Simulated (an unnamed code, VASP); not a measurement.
## TaTe in VASP and in the unnamed code

```
CELL_PARAMETERS angstrom
0.00000 2.84947 2.84947
2.84947 0.00000 2.84947
2.84947 2.84947 0.00000
ATOMIC_POSITIONS crystal
Ta 0.00000 0.00000 0.00000
Te 0.50000 0.50000 0.50000
```

The cell comes from a database or a generator and needn't be the stable form of this composition.

Alike in both runs: functional PBE; k mesh 12 × 12 × 12; occupations gaussian, width 0.1 eV; no spin polarisation.

The unnamed code relaxed the structure, and its values are those at the end. VASP's run is a single point on that final structure, the one shown.

|  | VASP | unnamed code |
| --- | --- | --- |
| version | VASP 6.6.1 | unnamed code |
| potentials or method | VASP PAW PBE potentials, release 64 (Ta_pv, Te) | scalar-relativistic, plane waves, PAW |
| plane-wave cutoff (eV) | 520 | 420 |
| valence electrons in the cell | 17 | 29 |

```csv
,VASP,unnamed code,unnamed code less VASP
gap on the k mesh at the Fermi level (eV),none,none,-
pressure (GPa),0.0,0.0,-0.06
```

A gap of «none» marks a metal or a gap that the smearing closes. With one functional, cell and mesh, what is left measures potentials, basis and numerics. The two sets of potentials don't hold the same shells in valence.

The runs have no spin-orbit coupling, so splittings on Ta, Te are missing.
